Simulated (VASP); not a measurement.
A run of VASP 6.6.1:

INCAR

```
SYSTEM = AcP
PREC = Accurate ; ENCUT = 520
EDIFF = 1E-7 ; ISMEAR = 0
SIGMA = 0.05 ; LREAL = .False.
LASPH = .True. ; NELM = 60
ALGO = Normal ; ISIF = 2
LWAVE = .False. ; LCHARG = .False.
GGA = PS ; NBANDS = 15
```

File KPOINTS:

```
Automatic mesh
0
Gamma
  6 6 6
  0 0 0
```

The input POSCAR:

```
AcP
1.0
    0.0000000000      3.3705603016      3.3705603016
    3.3705603016      0.0000000000      3.3705603016
    3.3705603016      3.3705603016      0.0000000000
Ac P
1 1
Direct
    0.0000000000      0.0000000000      0.0000000000
    0.2500000000      0.2500000000      0.2500000000
```

Potentials or basis: VASP PAW PBE potentials, release 64 (Ac, P).

Launch:

```console
$ cat potpaw_PBE.64/Ac/POTCAR potpaw_PBE.64/P/POTCAR > POTCAR
$ mpirun -np 1 vasp_std > vasp.out
```

Hardware: 1 thread of AMD EPYC 7R43 64-Core Processor (Zen 3), with other jobs on the host.

Problem. How long does it take, and how much memory?

Solution. Run time: 47 s on 1 thread of AMD EPYC 7R43 64-Core Processor (Zen 3), with other jobs on the host, peak memory 0.17 GiB. Counts: scf iterations 16, k points 16.
